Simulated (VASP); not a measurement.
```xyz
3
Lattice="0.0000 2.9471 2.9471 2.9471 0.0000 2.9471 2.9471 2.9471 0.0000" Properties=species:S:1:pos:R:3 pbc="T T T"
Al     1.4736     1.4736     1.4736
Al     4.4207     4.4207     4.4207
Pt     0.0000     0.0000     0.0000
```

Computed with PBEsol GGA, VASP's PBE PAW potentials (set 64) (plane waves; VASP). Settings: 480 eV cut-off, 14×14×14 Γ-centred mesh, first-order Methfessel-Paxton smearing of 0.10 eV, potentials Al Pt.

Stress in GPa, positive for a compressed cell; the cube axes lie along x, y and z, and the ions stay on their sites.

```json
[
 {"strain": "none", "σxx": "0.07", "σyy": "0.07", "σzz": "0.07"},
 {"strain": "εzz = +0.5 %", "σxx": "-0.51", "σyy": "-0.51", "σzz": "-0.85"},
 {"strain": "εzz = -0.5 %", "σxx": "0.66", "σyy": "0.66", "σzz": "1.02"},
 {"strain": "εzz = +1.0 %", "σxx": "-1.07", "σyy": "-1.07", "σzz": "-1.74"},
 {"strain": "εzz = -1.0 %", "σxx": "1.26", "σyy": "1.26", "σzz": "2.01"},
 {"strain": "εzz = +1.5 %", "σxx": "-1.61", "σyy": "-1.61", "σzz": "-2.60"}
]
```

Problem. Fit C11 and C12 to these rows, and predict the stress for εzz = +2.0 %.

Solution. Least squares on Δσ_i = −C11 ε_i − C12 (ε_j + ε_k) over all components shown gives C11 = 183 GPa and C12 = 114 GPa, and so σxx, σyy, σzz = -2.22, -2.22, -3.59 GPa. The run gave -2.14, -2.14, -3.45 GPa; the difference holds the non-linear terms and numerical noise.

Left out are shears, moved atoms, failed runs and, from the fit, strains over 2.5 %.

The compound is PtAl2 in the fluorite structure.
